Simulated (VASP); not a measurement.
# BeRu (P-6m2) in VASP: settings compared

Aim: see how the results for BeRu move with the level of theory and the settings. Levels: r2SCAN, TPSS, r2SCAN+rVV10, PBE. Tasks: relaxation of cell and atoms, relaxation of the atoms.

All numbers are computed with VASP 6.6.1; they aren't measurements. Logs are shortened: lines on timing, memory, paths and dates and some standing lists are left out, and cuts for length are marked.

**1. The structure**

It takes space group P-6m2 (No. 187, hexagonal). The conventional cell has a = 2.499 Å, b = 2.499 Å, c = 3.796 Å, α = 90.00°, β = 90.00°, γ = 120.00°. Be (site symmetry -6m2) has 6 Ru at 2.38 Å and 6 Be at 2.50 Å as nearest neighbours. Ru (site symmetry -6m2) is surrounded by 6 Be at 2.38 Å and 6 Ru at 2.50 Å.

The cell was built by a generator and needn't be a form met in nature.

**2. Relaxation of cell and atoms, r2SCAN**

File INCAR:

```
SYSTEM = BeRu
PREC = Accurate
ENCUT = 600
EDIFF = 1E-6
ISMEAR = 1
SIGMA = 0.1
LREAL = .False.
LASPH = .True.
NELM = 60
ALGO = Normal
ISIF = 3
LWAVE = .False.
LCHARG = .False.
METAGGA = R2SCAN
LMIXTAU = .True.
IBRION = 2
NSW = 40
EDIFFG = -0.01
```

File KPOINTS:

```
Automatic mesh
0
Gamma
  12 12 7
  0 0 0
```

File POSCAR:

```
BeRu
1.0
    2.4993717800      0.0000000000      0.0000000000
   -1.2496858900      2.1645194500      0.0000000000
    0.0000000000      0.0000000000      3.7955181000
Be Ru
1 1
Direct
    0.0000000000      0.0000000000      0.5000000000
    0.6666666700      0.3333333300      0.0000000000
```

Potentials or basis: VASP PAW PBE potentials, release 64 (Be, Ru_pv).

Run with:

```bash
$ cat potpaw_PBE.64/Be/POTCAR potpaw_PBE.64/Ru_pv/POTCAR > POTCAR
$ mpirun -np 1 vasp_std > vasp.out
```

OUTCAR:

```text
SYSTEM = BeRu
   PREC = Accurate
   ENCUT = 600
   EDIFF = 1E-6
   ISMEAR = 1
   LREAL = .False.
   LASPH = .True.
   NELM = 60
   ISIF = 3
   METAGGA = R2SCAN
   IBRION = 2
   NSW = 40
   EDIFFG = -0.01

 ion  position               nearest neighbor table
   1  0.000  0.000  0.500-   2 2.38   2 2.38   2 2.38   2 2.38   2 2.38   2 2.38
   2  0.667  0.333  0.000-   1 2.38   1 2.38   1 2.38   1 2.38   1 2.38   1 2.38

  LATTYP: Found a hexagonal cell.
 ALAT       =     2.4993717800
 C/A-ratio  =     1.5185888432

  Lattice vectors:

 A1 = (   2.4993717800,   0.0000000000,   0.0000000000)
 A2 = (  -1.2496858900,   2.1645194500,   0.0000000000)
 A3 = (   0.0000000000,   0.0000000000,   3.7955181000)

Analysis of symmetry for initial positions (statically):
=====================================================================
 Subroutine PRICEL returns:
 Original cell was already a primitive cell.

 Routine SETGRP: Setting up the symmetry group for a
 hexagonal supercell.

 Subroutine GETGRP returns: Found 12 space group operations
 (whereof 12 operations were pure point group operations)
 out of a pool of 24 trial point group operations.

The static configuration has the point symmetry D_3h.

Analysis of symmetry for dynamics (positions and initial velocities):
=====================================================================
 Subroutine PRICEL returns:
 Original cell was already a primitive cell.

 Routine SETGRP: Setting up the symmetry group for a
 hexagonal supercell.

 Subroutine GETGRP returns: Found 12 space group operations
 (whereof 12 operations were pure point group operations)
 out of a pool of 24 trial point group operations.

The dynamic configuration has the point symmetry D_3h.

 Subroutine INISYM returns: Found 12 space group operations
 (whereof 12 operations are pure point group operations),
 and found     1 'primitive' translations

----------------------------------------------------------------------------------------

                                     Primitive cell

  volume of cell :      20.5335

  direct lattice vectors                    reciprocal lattice vectors
     2.499371780  0.000000000  0.000000000     0.400100540  0.230998155  0.000000000
    -1.249685890  2.164519450  0.000000000     0.000000000  0.461996311  0.000000000
     0.000000000  0.000000000  3.795518100     0.000000000  0.000000000  0.263468642

  length of vectors
     2.499371780  2.499371776  3.795518100     0.461996310  0.461996311  0.263468642

  position of ions in fractional coordinates (direct lattice)
     0.000000000  0.000000000  0.500000000
     0.666666670  0.333333330  0.000000000

  ion indices of the primitive-cell ions
   primitive index   ion index
                 1           1
                 2           2

----------------------------------------------------------------------------------------

 KPOINTS: Automatic mesh

Automatic generation of k-mesh.
 Grid dimensions read from file:
 generate k-points for:   12   12    7

 Generating k-lattice:

  Cartesian coordinates                     Fractional coordinates (reciprocal lattice)
     0.033341712  0.019249846  0.000000000     0.083333333  0.000000000  0.000000000
     0.000000000  0.038499693  0.000000000     0.000000000  0.083333333  0.000000000
     0.000000000  0.000000000  0.037638377     0.000000000  0.000000000  0.142857143

  Length of vectors
     0.038499692  0.038499693  0.037638377

  Shift w.r.t. Gamma in fractional coordinates (k-lattice)
     0.000000000  0.000000000  0.000000000

 Subroutine IBZKPT returns following result:
 ===========================================

 Found     76 irreducible k-points:

 Following reciprocal coordinates:
            Coordinates               Weight
  0.000000  0.000000  0.000000      1.000000
  0.083333  0.000000  0.000000      6.000000
  0.166667  0.000000  0.000000      6.000000
  0.250000  0.000000  0.000000      6.000000
  0.333333  0.000000  0.000000      6.000000
  0.416667  0.000000  0.000000      6.000000
[... 16 lines left out ...]
  0.250000  0.000000  0.142857     12.000000
  0.333333  0.000000  0.142857     12.000000
 [... further k-points ...]
   k-points           NKPTS =     76   k-points in BZ     NKDIM =     76   number of bands    NBANDS=     12
   number of dos      NEDOS =    301   number of ions     NIONS =      2
   total plane-waves  NPLWV =  12000
   dimension x,y,z NGX =    20 NGY =   20 NGZ =   30
   dimension x,y,z NGXF=    40 NGYF=   40 NGZF=   60
   ions per type =               1   1
   NGX,Y,Z   is equivalent  to a cutoff of  13.30, 13.30, 13.14 a.u.
   NGXF,Y,Z  is equivalent  to a cutoff of  26.61, 26.61, 26.28 a.u.
 SYSTEM =  BeRu
   PREC   = accura    normal or accurate (medium, high low for compatibility)
   ISTART =      0    job   : 0-new  1-cont  2-samecut
   ICHARG =      2    charge: 1-file 2-atom 10-const
   ISPIN  =      1    spin polarized calculation?
   LNONCOLLINEAR =      F non collinear calculations
   LSORBIT =      F    spin-orbit coupling
   LASPH  =      T    aspherical Exc in radial PAW
   ENCUT  =  600.0 eV  44.10 Ry    6.64 a.u.   4.99  4.99  7.58*2*pi/ulx,y,z
   NELM   =     60;   NELMIN=  2; NELMDL= -5     # of ELM steps
   EDIFF  = 0.1E-05   stopping-criterion for ELM
   LREAL  =      F    real-space projection
   EDIFFG = -.1E-01   stopping-criterion for IOM
   NSW    =     40    number of steps for IOM
   IBRION =      2    ionic relax: 0-MD 1-quasi-New 2-CG
   NFREE  =      1    steps in history (QN), initial steepest desc. (CG)
   ISIF   =      3    stress and relaxation
   ISYM   =      2    0-nonsym 1-usesym 2-fastsym
   POTIM  = 0.5000    time-step for ionic-motion
   TEBEG  =    0.0;   TEEND  =   0.0 temperature during run
   PSTRESS=    0.0 pullay stress
   NELECT =      16.0000    total number of electrons
   NUPDOWN=      -1.0000    fix difference up-down
   EMIN   =  10.00;   EMAX   =-10.00  energy-range for DOS
   EFERMI =   0.00;   METHOD = LEGACY
   ISMEAR =     1;   SIGMA  =   0.10  broadening in eV -4-tet -1-fermi 0-gaus
   EFERMI_NEDOS =   21; number of points for ismear=-14 and -15
   IALGO  =     38    algorithm
   IMIX   =      4    mixing-type and parameters
     AMIX     =   0.40;   BMIX     =  1.00
     AMIX_MAG =   1.60;   BMIX_MAG =  1.00
  volume/ion in A,a.u.               =      10.27        69.28
  Fermi-wavevector in a.u.,A,eV,Ry     =   1.506470  2.846815 30.877748  2.269450
  Thomas-Fermi vector in A             =   2.617183
   LORBIT       =      0    0 simple, 1 ext, 2 COOP (PROOUT), +10 PAW based schemes
   METAGGA = R2SCAN    functional components
   LHFCALC =     F    Hartree Fock is set to
   AEXX    =    0.0000 exact exchange contribution
   IVDW    =     0    specifies the selected vdW correction
   LEPSILON=     F    determine dielectric tensor
   LRPA    =     F    only Hartree local field effects (RPA)
 conjugate gradient relaxation of ions
 non-spin polarized calculation
 Methfessel and Paxton  Order N= 1 SIGMA  =   0.10
  energy-cutoff  :      600.00
  volume of cell :       20.53
 maximum number of plane-waves:       711
 NGX is ok and might be reduce to    20
   NGX =  9   NGY =  9   NGZ = 15

--------------------------------------- Ionic step        1  -------------------------------------------

 number of electron      16.0000002 magnetization

 Free energy of the ion-electron system (eV)
  ---------------------------------------------------
  ext. energy  EPLUGINS =         0.00000000
  ---------------------------------------------------
  free energy    TOTEN  =       -29.44031052 eV

  energy without entropy =      -29.43936450  energy(sigma->0) =      -29.43999518

 E-fermi :  10.9735     XC(G=0): -14.1284

 val. band max:       10.9574336534   @ k =   0.4167   0.0000   0.2857
 cond. band min:      10.9806587670   @ k =   0.2500   0.0000   0.4286
 fundamental gap:      0.0232251136
 Fermi energy:        10.9734930489

 k-point     1 :       0.0000    0.0000    0.0000
  band No.  band energies     occupation
      1     -33.2140      2.00000
      2     -32.3613      2.00000
      3     -32.3613      2.00000
      4       1.0930      2.00000
      5       5.0714      2.00000
      6       8.5466      2.00000
      7       8.5466      2.00000
      8      10.3261      2.00000
      9      12.0144     -0.00000
     10      12.0144     -0.00000
     11      20.0990      0.00000
     12      20.5244      0.00000
[... 446 lines left out ...]
  FREE ENERGIE OF THE ION-ELECTRON SYSTEM (eV)
  ---------------------------------------------------
  free  energy   TOTEN  =       -29.7688661037 eV

  energy  without entropy=      -29.7694700844  energy(sigma->0) =      -29.76906743

[... ionic steps 4 to 9 ...]

--------------------------------------- Ionic step       10  -------------------------------------------

 number of electron      16.0000002 magnetization

------------------------ aborting loop because EDIFF is reached ----------------------------------------

  FORCE on cell =-STRESS in cart. coord.  units (eV):
  Direction    XX          YY          ZZ          XY          YZ          ZX
  --------------------------------------------------------------------------------------
  -------------------------------------------------------------------------------------
  Total        0.0031699      0.0031699      0.0278383      0.0000000     -0.0000000      0.0000000
  in kB        0.2259367      0.2259367      1.9841933      0.0000000     -0.0000000      0.0000000
  external PRESSURE =       0.8120223 kB  Pullay stress =       0.0000000 kB
[... 57 lines left out ...]
  energy  without entropy=      -29.8448815906  energy(sigma->0) =      -29.84445150

--------------------------------------- Ionic step       12  -------------------------------------------

 number of electron      16.0000002 magnetization

 Free energy of the ion-electron system (eV)
  ---------------------------------------------------
  ext. energy  EPLUGINS =         0.00000000
  ---------------------------------------------------
  free energy    TOTEN  =       -29.84424574 eV

  energy without entropy =      -29.84489717  energy(sigma->0) =      -29.84446288

 E-fermi :   9.2564     XC(G=0): -13.6075

 val. band max:        9.2516597852   @ k =   0.1667   0.0000   0.4286
 cond. band min:       9.2871603646   @ k =   0.0833   0.0833   0.4286
 fundamental gap:      0.0355005794
 Fermi energy:         9.2563585572

 k-point     1 :       0.0000    0.0000    0.0000
  band No.  band energies     occupation
      1     -34.3506      2.00000
      2     -34.0001      2.00000
      3     -34.0001      2.00000
      4       0.3402      2.00000
      5       4.7783      2.00000
      6       7.4103      2.00000
      7       7.4103      2.00000
      8       9.9763     -0.00000
      9       9.9763     -0.00000
     10      10.5857     -0.00000
     11      18.6777      0.00000
     12      20.9520      0.00000
[... 374 lines left out ...]
  FREE ENERGIE OF THE ION-ELECTRON SYSTEM (eV)
  ---------------------------------------------------
  free  energy   TOTEN  =       -29.8442457432 eV

  energy  without entropy=      -29.8448971664  energy(sigma->0) =      -29.84446288

 reached required accuracy - stopping structural energy minimisation
```

It took 5.4 min on 1 thread of Intel Xeon 6975P-C (Granite Rapids), shared host; peak memory 0.17 GiB.

What came out:

```
Free energy                            : -29.8442 eV
Relaxed volume                         : 11.24 Å³/atom
Relaxed cell                           : a = 2.694 Å, b = 2.694 Å, c = 3.578 Å, α = 90.00°, β = 90.00°, γ = 120.00°
Space group after relaxing (to 0.05 Å) : P-6m2 (No. 187)
Energy gained by relaxing              : 202.0 meV/atom
Ionic steps                            : 12
Pressure after relaxing                : 0.0 GPa
Band gap on the k mesh                 : none (metal or under the smearing width)
```

Step by step:
| step | energy change (eV) | largest force (eV/Å) | pressure (GPa) | volume (Å³) |
| --- | --- | --- | --- | --- |
| 1 | 0.0000 | 0.0000 | 34.71 | 20.53 |
| 2 | 0.1860 | 0.0000 | -29.94 | 27.76 |
| 3 | -0.3286 | 0.0000 | -5.06 | 23.38 |
| 4 | -0.3293 | 0.0000 | -3.89 | 23.26 |
| 5 | -0.3907 | 0.0000 | -1.66 | 22.79 |
| 6 | -0.4036 | 0.0000 | 0.10 | 22.50 |
| 7 | -0.4039 | 0.0000 | 0.43 | 22.45 |
| 8 | -0.4039 | 0.0000 | 0.55 | 22.44 |
| 9 | -0.4038 | 0.0000 | -0.60 | 22.54 |
| 10 | -0.4039 | 0.0000 | 0.08 | 22.48 |
| 11 | -0.4039 | 0.0000 | 0.07 | 22.48 |
| 12 | -0.4039 | 0.0000 | 0.02 | 22.49 |

Final structure:
```
CELL_PARAMETERS angstrom
2.69409 0.00000 0.00000
-1.34705 2.33315 0.00000
0.00000 0.00000 3.57758
ATOMIC_POSITIONS crystal
Be 0.00000 0.00000 0.50000
Ru 0.66667 0.33333 0.00000
```

Caveat: the PAW data sets were made with another functional, which shifts forces and pressure a little.

**3. Relaxation of cell and atoms, TPSS**

File INCAR:

```
SYSTEM = BeRu
PREC     = Accurate       ! precision mode
ENCUT    = 600            ! plane-wave cutoff, eV
EDIFF    = 1E-6           ! SCF threshold, eV
ISMEAR   = 1              ! smearing method
SIGMA    = 0.1            ! smearing width, eV
LREAL    = .False.        ! projectors in reciprocal space
LASPH    = .True.         ! aspherical terms in the spheres
NELM     = 100            ! most SCF steps
ALGO     = Normal         ! electronic algorithm
ISIF     = 3              ! what is computed and relaxed
LWAVE    = .False.        ! write WAVECAR
LCHARG   = .False.        ! write CHGCAR
METAGGA  = TPSS           ! meta-GGA
LMIXTAU  = .True.       
IBRION   = 2              ! ionic algorithm
NSW      = 60             ! ionic steps
EDIFFG   = -0.01          ! ionic threshold
```

KPOINTS is that of step 2.

POSCAR is that of step 2.

Potentials or basis: VASP PAW PBE potentials, release 64 (Be, Ru_pv).

Run with:

```bash
$ cat potpaw_PBE.64/Be/POTCAR potpaw_PBE.64/Ru_pv/POTCAR > POTCAR
$ mpirun -np 1 vasp_std > vasp.out
```

Wall time 5.1 min (1 thread of Intel Xeon 6975P-C (Granite Rapids), shared host); peak memory 0.17 GiB.

The run converged. Its results:

| Quantity | Value |
| --- | --- |
| Free energy | -22.6650 eV |
| Relaxed volume | 11.28 Å³/atom |
| Relaxed cell | a = 2.695 Å, b = 2.695 Å, c = 3.587 Å, α = 90.00°, β = 90.00°, γ = 120.00° |
| Space group after relaxing (to 0.05 Å) | P-6m2 (No. 187) |
| Energy gained by relaxing | 212.3 meV/atom |
| Ionic steps | 10 |
| Pressure after relaxing | 0.0 GPa |
| Band gap on the k mesh | none (metal or under the smearing width) |

Stress tensor (GPa, compression positive):
```
-0.06  0.00  0.00
 0.00 -0.06  0.00
 0.00  0.00  0.07
```

The path:
| step | energy change (eV) | largest force (eV/Å) | pressure (GPa) | volume (Å³) |
| --- | --- | --- | --- | --- |
| 1 | 0.0000 | 0.0000 | 36.17 | 20.53 |
| 2 | 0.2073 | 0.0000 | -30.27 | 28.10 |
| 3 | -0.3522 | 0.0000 | -5.20 | 23.48 |
| 4 | -0.3532 | 0.0000 | -3.96 | 23.35 |
| 5 | -0.4140 | 0.0000 | -1.74 | 22.86 |
| 6 | -0.4243 | 0.0000 | -0.19 | 22.61 |
| 7 | -0.4246 | 0.0000 | 0.16 | 22.56 |
| 8 | -0.4246 | 0.0000 | 0.26 | 22.54 |
| 9 | -0.4246 | 0.0000 | -0.30 | 22.60 |
| 10 | -0.4246 | 0.0000 | -0.02 | 22.57 |

Final structure:
```
Be Ru
1.0
     2.69532    0.00000    0.00000
    -1.34766    2.33422    0.00000
     0.00000    0.00000    3.58690
Be Ru
1 1
Direct
  0.00000 0.00000 0.50000
  0.66667 0.33333 0.00000
```

Levels at points of the mesh, in eV from the Fermi level:
| k point | band 5 | band 6 | band 7 | band 8 | band 9 | band 10 | band 11 | band 12 |
| --- | --- | --- | --- | --- | --- | --- | --- | --- |
| (0.00, 0.00, 0.00) | -4.27 | -1.79 | -1.79 | 0.69 | 0.69 | 1.26 | 11.00 | 11.19 |
| (0.50, 0.00, 0.00) | -3.92 | -3.58 | -1.18 | -0.12 | 2.32 | 5.14 | 7.74 | 8.26 |

Caveat: the PAW data sets were made with another functional, which shifts forces and pressure a little.

[end of part 1 of 2]
